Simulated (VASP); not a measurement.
Output of a VASP run:

### OSZICAR
```
       N       E                     dE             d eps       ncg     rms          rms(c)
DAV:   1     0.157451295131E+03    0.15745E+03   -0.10950E+04 24952   0.128E+03
DAV:   2    -0.165242928914E+02   -0.17398E+03   -0.17254E+03 24688   0.401E+02
DAV:   3    -0.220589289917E+02   -0.55346E+01   -0.54789E+01 30624   0.803E+01
DAV:   4    -0.221271109844E+02   -0.68182E-01   -0.68151E-01 29008   0.869E+00
DAV:   5    -0.221283645303E+02   -0.12535E-02   -0.12534E-02 31576   0.849E-01    0.180E+01
DAV:   6    -0.190341898374E+02    0.30942E+01   -0.19025E+01 26288   0.514E+01    0.490E+00
DAV:   7    -0.190556629557E+02   -0.21473E-01   -0.29527E-01 27456   0.735E+00    0.288E+00
DAV:   8    -0.190555255264E+02    0.13743E-03   -0.20628E-02 31928   0.152E+00    0.109E+00
DAV:   9    -0.190510834536E+02    0.44421E-02   -0.34434E-02 28424   0.140E+00    0.349E-01
DAV:  10    -0.190521698389E+02   -0.10864E-02   -0.33199E-03 35176   0.555E-01    0.202E-01
DAV:  11    -0.190528096291E+02   -0.63979E-03   -0.59679E-03 30432   0.431E-01    0.156E-01
DAV:  12    -0.190533186926E+02   -0.50906E-03   -0.95092E-03 29456   0.602E-01    0.825E-02
DAV:  13    -0.190534867481E+02   -0.16806E-03   -0.22899E-03 30200   0.278E-01    0.436E-02
DAV:  14    -0.190535280794E+02   -0.41331E-04   -0.82753E-04 28800   0.146E-01    0.206E-02
DAV:  15    -0.190535349415E+02   -0.68621E-05   -0.36234E-04 29600   0.105E-01    0.534E-03
DAV:  16    -0.190535376177E+02   -0.26762E-05   -0.10816E-05 24872   0.386E-02    0.254E-03
DAV:  17    -0.190535379640E+02   -0.34628E-06   -0.21164E-06 15072   0.103E-02
   1 F= -.19053538E+02 E0= -.19038222E+02  d E =-.306326E-01  mag=    -0.0000
```

OUTCAR:
```
------------------------ aborting loop because EDIFF is reached ----------------------------------------
  FORCE on cell =-STRESS in cart. coord.  units (eV):
  Direction    XX          YY          ZZ          XY          YZ          ZX
  --------------------------------------------------------------------------------------
  Total       -0.5599610     -0.5492331     -0.5549623     -0.0031861      0.0028460     -0.0055839
  in kB      -37.5570018    -36.8374751    -37.2217323     -0.2136913      0.1908859     -0.3745158
  external PRESSURE =     -37.2054031 kB  Pullay stress =       0.0000000 kB
  volume of cell :       23.89
      direct lattice vectors                 reciprocal lattice vectors
     2.880000000  0.000000000  0.000000000     0.347222222  0.000000000  0.000000000
     0.000000000  2.880000000  0.000000000     0.000000000  0.347222222  0.000000000
     0.000000000  0.000000000  2.880000000     0.000000000  0.000000000  0.347222222
 POSITION                                       TOTAL-FORCE (eV/Angst)
 -----------------------------------------------------------------------------------
      0.03716      2.86764      2.85115        -0.414355      0.136279      0.318816
      1.40284      1.45236      1.46885         0.414355     -0.136279     -0.318816
 -----------------------------------------------------------------------------------
    total drift:                                0.000000      0.000000     -0.000000
  FREE ENERGIE OF THE ION-ELECTRON SYSTEM (eV)
  ---------------------------------------------------
  free  energy   TOTEN  =       -19.0535379640 eV

  energy  without entropy=      -19.0229053649  energy(sigma->0) =      -19.03822166

 total charge

# of ion       s       p       d       tot
------------------------------------------
    1        0.429   6.383   4.184  10.995
    2        0.429   6.383   4.184  10.995
--------------------------------------------------
tot          0.858  12.766   8.367  21.991

 magnetization (x)

# of ion       s       p       d       tot
------------------------------------------
    1        0.014   0.009   1.106   1.129
    2       -0.014  -0.009  -1.106  -1.129
--------------------------------------------------
tot          0.000   0.000   0.000   0.000
```
(Selected blocks of OUTCAR.)

**POSCAR**
```
Cr
1
    2.8800000000     0.0000000000     0.0000000000
    0.0000000000     2.8800000000     0.0000000000
    0.0000000000     0.0000000000     2.8800000000
Cr
2
Direct
  0.0129030000  -0.0042900000  -0.0100190000
  0.4870970000   0.5042900000   0.5100190000
```

Q: Reconstruct the remaining input files.

A: One answer among several that fit: the input of the run itself, PBE GGA, plane waves, VASP's PBE PAW potentials (set 64).

### KPOINTS
```
Automatic mesh
0
Gamma
 9 9 9
```

INCAR:
```
SYSTEM=Cr
PREC=Accurate; ENCUT=300; LREAL=.FALSE.
LASPH=.TRUE.
EDIFF=1E-6; NELM=100; ALGO=Normal
LMAXMIX=4
ISMEAR=-1; SIGMA=0.1
GGA=PE
MAGMOM=1.5 -1.5
ISPIN=2
ISIF=2
LWAVE=.FALSE.; LCHARG=.FALSE.; LORBIT=11
```

POTCAR, in this order: Cr_pv (PBE.64 set). Program: vasp_std.

At this cut-off the stress carries a Pulay error, which pulls relaxed volumes low.

The structure is a typed Cr crystal (Im-3m). The cell was not relaxed at this level, atoms are displaced from their ideal sites.
